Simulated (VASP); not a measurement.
# KBr in VASP 6.6.1, single-point calculation

INCAR

```
LREAL = .FALSE.
PREC = Accurate
NELECT = 16.1
LASPH = .TRUE.
IBRION = -1
NBANDS = 15
EDIFF = 1E-7
SIGMA = 0.02
METAGGA = MBJ
ISMEAR = -1
ENCUT = 520
NSW = 0
ISIF = 2
LWAVE = .FALSE.
NELM = 71
LCHARG = .FALSE.
```

KPOINTS

```
KPOINTS created by Atomic Simulation Environment
0
Gamma
6 6 6
0 0 0
```

POSCAR

```
K  Br
 1.0000000000000000
     0.0000000000000000    3.7827197545000000    3.4887121451000001
     3.7827197545000000    0.0000000000000000    3.4887121451000001
     3.7827197545000000    3.7827197545000000    0.0000000000000000
 K   Br
   1   1
Cartesian
  0.0000000000000000  0.0000000000000000  0.0000000000000000
  1.8913598772500000  1.8913598772500000  1.7443560725500000
```

The recommended PBE PAW datasets give the neutral cell 16 valence electrons.

Command

```
mpirun -np 1 vasp_std
```

OSZICAR

```
N       E                     dE             d eps       ncg     rms          rms(c)
DAV:   1     0.284238170585E+03    0.28424E+03   -0.64258E+03   900   0.888E+02
DAV:   2     0.184789165497E+03   -0.99449E+02   -0.92667E+02  1159   0.222E+02
DAV:   3     0.176762354569E+03   -0.80268E+01   -0.79564E+01  1264   0.538E+01
DAV:   4     0.176200263909E+03   -0.56209E+00   -0.56167E+00  1352   0.123E+01
DAV:   5     0.176195561337E+03   -0.47026E-02   -0.47023E-02  1237   0.138E+00    0.695E+00
DAV:   6     0.177258593472E+03    0.10630E+01   -0.13554E+01  1271   0.291E+01    0.835E+00
DAV:   7     0.177349780741E+03    0.91187E-01   -0.16033E+00  1103   0.962E+00    0.703E+00
DAV:   8     0.177789348431E+03    0.43957E+00   -0.16865E-01  1077   0.340E+00    0.722E+00
DAV:   9     0.178074031581E+03    0.28468E+00   -0.17613E-01  1082   0.396E+00    0.747E+00
DAV:  10     0.177042444727E+03   -0.10316E+01   -0.72638E-01   907   0.707E+00    0.160E+01
...
DAV:  63     0.145404882924E+03    0.73700E+01   -0.31159E+02  1396   0.104E+02    0.293E+01
DAV:  64     0.178184982026E+03    0.32780E+02   -0.84303E+01  1110   0.872E+01    0.438E+01
DAV:  65     0.178078922008E+03   -0.10606E+00   -0.23521E+01  1215   0.240E+01    0.357E+01
DAV:  66     0.176756208743E+03   -0.13227E+01   -0.22908E+00  1131   0.862E+00    0.296E+01
DAV:  67     0.177586826612E+03    0.83062E+00   -0.22971E-01  1180   0.316E+00    0.220E+01
DAV:  68     0.177799194193E+03    0.21237E+00   -0.12565E-01  1089   0.235E+00    0.161E+01
DAV:  69     0.177779871059E+03   -0.19323E-01   -0.13298E-02  1599   0.898E-01    0.149E+01
DAV:  70     0.177939284061E+03    0.15941E+00   -0.25970E-02   998   0.106E+00    0.137E+01
DAV:  71     0.178007207688E+03    0.67924E-01   -0.77811E-02  1208   0.202E+00
   1 F= 0.17800721E+03 E0= 0.17800752E+03  d E =-.617768E-03
```

Standard output (part)

```
POSCAR found type information on POSCAR K Br
 POSCAR found :  2 types and       2 ions
 LDA part: xc-table for (None), standard interpolation
 POSCAR, INCAR and KPOINTS ok, starting setup
 WAVECAR not read
 entering main loop
 the old and the new charge density differ
    0.695E+00
|     The electronic self-consistency was not achieved in the given           |
|     number of steps (NELM). The forces and other quantities evaluated       |
|     might not be reliable so examine the results carefully. If you find     |
|     spurious results, we suggest increasing NELM, if you were close to      |
|     convergence or switching to a different ALGO or adjusting the           |
|     density mixing parameters otherwise.                                    |
```

It didn't converge.

The cell is charged and sits in a uniform background.

The run took about 5.7 min on one core of a shared host (Intel Xeon Platinum 8488C) and held 0.28 GiB at most.
